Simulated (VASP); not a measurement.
# LiLaTe2 (CuAu-ordered zincblende type (invented)) (Pmm2) in VASP: single point with LDA

Aim: the single point of LiLaTe2 (CuAu-ordered zincblende type (invented)) with LDA.

All numbers are computed with VASP 6.6.1; they aren't measurements. Logs are shortened: lines on timing, memory, paths and dates and some standing lists are left out, and cuts for length are marked.

## (1) The cell of the first run

Symmetry: Pmm2, No. 25, orthorhombic system. The conventional cell has a = 5.353 Å, b = 5.380 Å, c = 4.018 Å, α = 90.00°, β = 90.00°, γ = 90.00°. Li (site symmetry mm2) has 4 Te at 2.70 to 2.71 Å within 3.6 Å. La (site symmetry mm2) has 8 Te at 3.15 to 3.59 Å and 2 La at 4.02 Å and 8 Li at 4.26 to 4.32 Å within 4.4 Å. Within 3.6 Å of Te (site symmetry mm2) lie 2 Li at 2.71 Å and 4 La at 3.15 to 3.59 Å. Te (site symmetry mm2) has 2 Li at 2.70 Å and 4 La at 3.15 to 3.56 Å within 3.6 Å.

## (2) Single point, LDA (strain xx of +0.005, then relaxed in part)

File INCAR:

```
SYSTEM = LiLaTe2
PREC = Accurate
ENCUT = 520
EDIFF = 1E-6
ISMEAR = 0
SIGMA = 0.01
LREAL = .False.
LASPH = .True.
NELM = 100
ALGO = Normal
ISIF = 2
LWAVE = .False.
LCHARG = .True.
LELF = .True.
LVHAR = .True.
NBANDS = 21
```

File KPOINTS:

```
regular mesh
0
Gamma
  6 6 8
  0 0 0
```

File POSCAR:

```
LiLaTe2
1.0
    5.3797068649      0.0000000000      0.0000000000
    0.0000000000      5.3529421542      0.0000000000
    0.0000000000      0.0000000000      4.0178267164
Li La Te
1 1 2
Direct
    0.0000000000      0.0000000000     -0.0135089100
    0.5000000000      0.5000000000      0.5026020795
    0.0000000000      0.5000000000      0.0925559358
    0.5000000000      0.0000000000      0.9183508947
```

Potentials or basis: VASP PAW LDA potentials, release 64 (Li_sv, La, Te).

Command:

```console
cat potpaw_LDA.64/Li_sv/POTCAR potpaw_LDA.64/La/POTCAR potpaw_LDA.64/Te/POTCAR > POTCAR
mpirun -np 1 vasp_std > vasp.out
```

OUTCAR:

```text
SYSTEM = LiLaTe2
   PREC = Accurate
   ENCUT = 520
   EDIFF = 1E-6
   ISMEAR = 0
   LREAL = .False.
   LASPH = .True.
   NELM = 100
   ISIF = 2

 ion  position               nearest neighbor table
   1  0.000  0.000  0.986-   4 2.70   4 2.70   3 2.71   3 2.71
   2  0.500  0.500  0.503-   3 3.15   3 3.15   4 3.15   4 3.15   4 3.56   4 3.56   3 3.59   3 3.59

   3  0.000  0.500  0.093-   1 2.71   1 2.71   2 3.15   2 3.15   2 3.59   2 3.59
   4  0.500  0.000  0.918-   1 2.70   1 2.70   2 3.15   2 3.15   2 3.56   2 3.56

  LATTYP: Found a simple orthorhombic cell.
 ALAT       =     4.0178267164
 B/A-ratio  =     1.3322979143
 C/A-ratio  =     1.3389594038

  Lattice vectors:

 A1 = (   0.0000000000,   0.0000000000,  -4.0178267164)
 A2 = (   0.0000000000,   5.3529421542,   0.0000000000)
 A3 = (   5.3797068649,   0.0000000000,   0.0000000000)

Analysis of symmetry for initial positions (statically):
=====================================================================
 Subroutine PRICEL returns:
 Original cell was already a primitive cell.

 Routine SETGRP: Setting up the symmetry group for a
 simple orthorhombic supercell.

 Subroutine GETGRP returns: Found  4 space group operations
 (whereof  4 operations were pure point group operations)
 out of a pool of  8 trial point group operations.

The static configuration has the point symmetry C_2v.

Analysis of symmetry for dynamics (positions and initial velocities):
=====================================================================
 Subroutine PRICEL returns:
 Original cell was already a primitive cell.

 Routine SETGRP: Setting up the symmetry group for a
 simple orthorhombic supercell.

 Subroutine GETGRP returns: Found  4 space group operations
 (whereof  4 operations were pure point group operations)
 out of a pool of  8 trial point group operations.

The dynamic configuration has the point symmetry C_2v.

 Subroutine INISYM returns: Found  4 space group operations
 (whereof  4 operations are pure point group operations),
 and found     1 'primitive' translations

----------------------------------------------------------------------------------------

                                     Primitive cell

  volume of cell :     115.7024

  direct lattice vectors                    reciprocal lattice vectors
     5.379706865  0.000000000  0.000000000     0.185883734  0.000000000  0.000000000
     0.000000000  5.352942154  0.000000000     0.000000000  0.186813153  0.000000000
     0.000000000  0.000000000  4.017826716     0.000000000  0.000000000  0.248890774

  length of vectors
     5.379706865  5.352942154  4.017826716     0.185883734  0.186813153  0.248890774

  position of ions in fractional coordinates (direct lattice)
     0.000000000  0.000000000  0.986491090
     0.500000000  0.500000000  0.502602080
     0.000000000  0.500000000  0.092555936
     0.500000000  0.000000000  0.918350895

  ion indices of the primitive-cell ions
   primitive index   ion index
                 1           1
                 2           2
                 3           3
                 4           4

----------------------------------------------------------------------------------------

 KPOINTS: regular mesh

Automatic generation of k-mesh.
 Grid dimensions read from file:
 generate k-points for:    6    6    8

 Generating k-lattice:

  Cartesian coordinates                     Fractional coordinates (reciprocal lattice)
     0.030980622  0.000000000  0.000000000     0.166666667  0.000000000  0.000000000
     0.000000000  0.031135525  0.000000000     0.000000000  0.166666667  0.000000000
     0.000000000  0.000000000  0.031111347     0.000000000  0.000000000  0.125000000

  Length of vectors
     0.030980622  0.031135525  0.031111347

  Shift w.r.t. Gamma in fractional coordinates (k-lattice)
     0.000000000  0.000000000  0.000000000

 Subroutine IBZKPT returns following result:
 ===========================================

 Found     80 irreducible k-points:

 Following reciprocal coordinates:
            Coordinates               Weight
  0.000000  0.000000  0.000000      1.000000
  0.166667  0.000000  0.000000      2.000000
  0.333333  0.000000  0.000000      2.000000
  0.500000  0.000000  0.000000      1.000000
  0.000000  0.166667  0.000000      2.000000
  0.166667  0.166667  0.000000      4.000000
[... 16 lines left out ...]
  0.333333  0.166667  0.125000      8.000000
  0.500000  0.166667  0.125000      4.000000
 [... further k-points ...]
   k-points           NKPTS =     80   k-points in BZ     NKDIM =     80   number of bands    NBANDS=     21
   number of dos      NEDOS =    301   number of ions     NIONS =      4
   total plane-waves  NPLWV =  48000
   dimension x,y,z NGX =    40 NGY =   40 NGZ =   30
   dimension x,y,z NGXF=    80 NGYF=   80 NGZF=   60
   ions per type =               1   1   2
   NGX,Y,Z   is equivalent  to a cutoff of  12.36, 12.42, 12.41 a.u.
   NGXF,Y,Z  is equivalent  to a cutoff of  24.72, 24.85, 24.83 a.u.
 SYSTEM =  LiLaTe2
   PREC   = accura    normal or accurate (medium, high low for compatibility)
   ISTART =      0    job   : 0-new  1-cont  2-samecut
   ICHARG =      2    charge: 1-file 2-atom 10-const
   ISPIN  =      1    spin polarized calculation?
   LNONCOLLINEAR =      F non collinear calculations
   LSORBIT =      F    spin-orbit coupling
   LASPH  =      T    aspherical Exc in radial PAW
   ENCUT  =  520.0 eV  38.22 Ry    6.18 a.u.  10.00  9.95  7.47*2*pi/ulx,y,z
   NELM   =    100;   NELMIN=  2; NELMDL= -5     # of ELM steps
   EDIFF  = 0.1E-05   stopping-criterion for ELM
   LREAL  =      F    real-space projection
   EDIFFG = 0.1E-04   stopping-criterion for IOM
   NSW    =      0    number of steps for IOM
   IBRION =     -1    ionic relax: 0-MD 1-quasi-New 2-CG
   NFREE  =      0    steps in history (QN), initial steepest desc. (CG)
   ISIF   =      2    stress and relaxation
   ISYM   =      2    0-nonsym 1-usesym 2-fastsym
   POTIM  = 0.5000    time-step for ionic-motion
   TEBEG  =    0.0;   TEEND  =   0.0 temperature during run
   PSTRESS=    0.0 pullay stress
   NELECT =      26.0000    total number of electrons
   NUPDOWN=      -1.0000    fix difference up-down
   EMIN   =  10.00;   EMAX   =-10.00  energy-range for DOS
   EFERMI =   0.00;   METHOD = LEGACY
   ISMEAR =     0;   SIGMA  =   0.01  broadening in eV -4-tet -1-fermi 0-gaus
   EFERMI_NEDOS =   21; number of points for ismear=-14 and -15
   IALGO  =     38    algorithm
   IMIX   =      4    mixing-type and parameters
     AMIX     =   0.40;   BMIX     =  1.00
     AMIX_MAG =   1.60;   BMIX_MAG =  1.00
  volume/ion in A,a.u.               =      28.93       195.20
  Fermi-wavevector in a.u.,A,eV,Ry     =   0.995295  1.880835 13.478097  0.990612
  Thomas-Fermi vector in A             =   2.127305
   LORBIT       =      0    0 simple, 1 ext, 2 COOP (PROOUT), +10 PAW based schemes
   GGA     = CA    functional components
   LHFCALC =     F    Hartree Fock is set to
   AEXX    =    0.0000 exact exchange contribution
   IVDW    =     0    specifies the selected vdW correction
   LEPSILON=     F    determine dielectric tensor
   LRPA    =     F    only Hartree local field effects (RPA)
 non-spin polarized calculation
 Gauss-broadening in eV      SIGMA  =   0.01
  energy-cutoff  :      520.00
  volume of cell :      115.70
 maximum number of plane-waves:      3144
   NGX = 21   NGY = 19   NGZ = 15

 number of electron      25.9999994 magnetization

 Free energy of the ion-electron system (eV)
  ---------------------------------------------------
  ext. energy  EPLUGINS =         0.00000000
  ---------------------------------------------------
  free energy    TOTEN  =       -20.14307886 eV

  energy without entropy =      -20.14307886  energy(sigma->0) =      -20.14307886

 E-fermi :   6.2108     XC(G=0):  -9.2956

 val. band max:        6.0750373986   @ k =   0.5000   0.5000   0.0000
 cond. band min:       6.2930964094   @ k =   0.0000   0.0000   0.1250
 fundamental gap:      0.2180590107
 Fermi energy:         6.2107716695

 k-point     1 :       0.0000    0.0000    0.0000
  band No.  band energies     occupation
      1     -39.2294      2.00000
      2     -26.8788      2.00000
      3     -10.6792      2.00000
      4     -10.6771      2.00000
      5     -10.5064      2.00000
      6      -5.4231      2.00000
[... 13 lines left out ...]
     20       7.8519      0.00000
     21       7.8885      0.00000

 k-point     2 :       0.1667    0.0000    0.0000
  band No.  band energies     occupation
      1     -39.2295      2.00000
      2     -26.8785      2.00000
      3     -10.7076      2.00000
      4     -10.6782      2.00000
      5     -10.5035      2.00000
      6      -5.3179      2.00000
[... 13 lines left out ...]
     20       7.8539      0.00000
     21       7.9662      0.00000

 k-point     3 :       0.3333    0.0000    0.0000
  band No.  band energies     occupation
      1     -39.2295      2.00000
      2     -26.8779      2.00000
      3     -10.7657      2.00000
      4     -10.6762      2.00000
      5     -10.4990      2.00000
      6      -5.0807      2.00000
[... 13 lines left out ...]
     20       7.7971      0.00000
     21       7.9623      0.00000
[... 457 lines left out ...]
 k-point    23 :       0.3333    0.1667    0.1250
  band No.  band energies     occupation
      1     -39.2295      2.00000
      2     -26.8730      2.00000
      3     -10.7480      2.00000
      4     -10.6948      2.00000
      5     -10.5733      2.00000
      6      -4.8967      2.00000
[... 13 lines left out ...]
     20       7.8023      0.00000
     21       7.9402      0.00000

 k-point    24 :       0.5000    0.1667    0.1250
  band No.  band energies     occupation
      1     -39.2295      2.00000
      2     -26.8728      2.00000
      3     -10.7738      2.00000
      4     -10.6938      2.00000
      5     -10.5706      2.00000
      6      -4.7435      2.00000
[... 13 lines left out ...]
     20       7.7728      0.00000
     21       7.9437      0.00000

 [... further k-points ...]

------------------------ aborting loop because EDIFF is reached ----------------------------------------

  FORCE on cell =-STRESS in cart. coord.  units (eV):
  Direction    XX          YY          ZZ          XY          YZ          ZX
  --------------------------------------------------------------------------------------
  -------------------------------------------------------------------------------------
  Total       -0.1194925     -0.2250071     -0.0688786      0.0000000      0.0000000      0.0000000
  in kB       -1.6546597     -3.1157636     -0.9537894      0.0000000      0.0000000      0.0000000
  external PRESSURE =      -1.9080709 kB  Pullay stress =       0.0000000 kB

 VOLUME and BASIS-vectors are now :
 -----------------------------------------------------------------------------
  energy-cutoff  :      520.00
  volume of cell :      115.70
      direct lattice vectors                 reciprocal lattice vectors
     5.379706865  0.000000000  0.000000000     0.185883734  0.000000000  0.000000000
     0.000000000  5.352942154  0.000000000     0.000000000  0.186813153  0.000000000
     0.000000000  0.000000000  4.017826716     0.000000000  0.000000000  0.248890774

 POSITION                                       TOTAL-FORCE (eV/Angst)
 -----------------------------------------------------------------------------------
      0.00000      0.00000      3.96355         0.000000      0.000000     -0.000633
      2.68985      2.67647      2.01937         0.000000      0.000000      0.000719
      0.00000      2.67647      0.37187         0.000000      0.000000     -0.002532
      2.68985      0.00000      3.68977         0.000000      0.000000      0.002446
 -----------------------------------------------------------------------------------
    total drift:                                0.000000      0.000000      0.000455

  FREE ENERGIE OF THE ION-ELECTRON SYSTEM (eV)
  ---------------------------------------------------
  free  energy   TOTEN  =       -20.1430788557 eV

  energy  without entropy=      -20.1430788557  energy(sigma->0) =      -20.14307886
```

Run time: 3.9 min. Hardware: 1 thread of Intel Xeon 8259CL, shared host; peak memory 0.35 GiB.

What came out:

```yaml
Free_energy: -20.1431 eV
Band_gap_on_the_k_mesh: 0.22 eV (least direct gap 0.84 eV)
```

Forces in eV/Å, atoms in the order of the input:
```
Li   0.000  0.000 -0.001
La   0.000  0.000  0.001
Te   0.000  0.000 -0.003
Te   0.000  0.000  0.002
```

Caveat: the cell differs from its parent crystal (strain xx of +0.005, then relaxed in part); the cutoff is under 1.25 times the usual one of these potentials, so pressure, stress and relaxed cells hold a basis-set (Pulay) error; spin-orbit coupling is left out, which moves the levels of the heavy elements. A k mesh can miss the band edges.
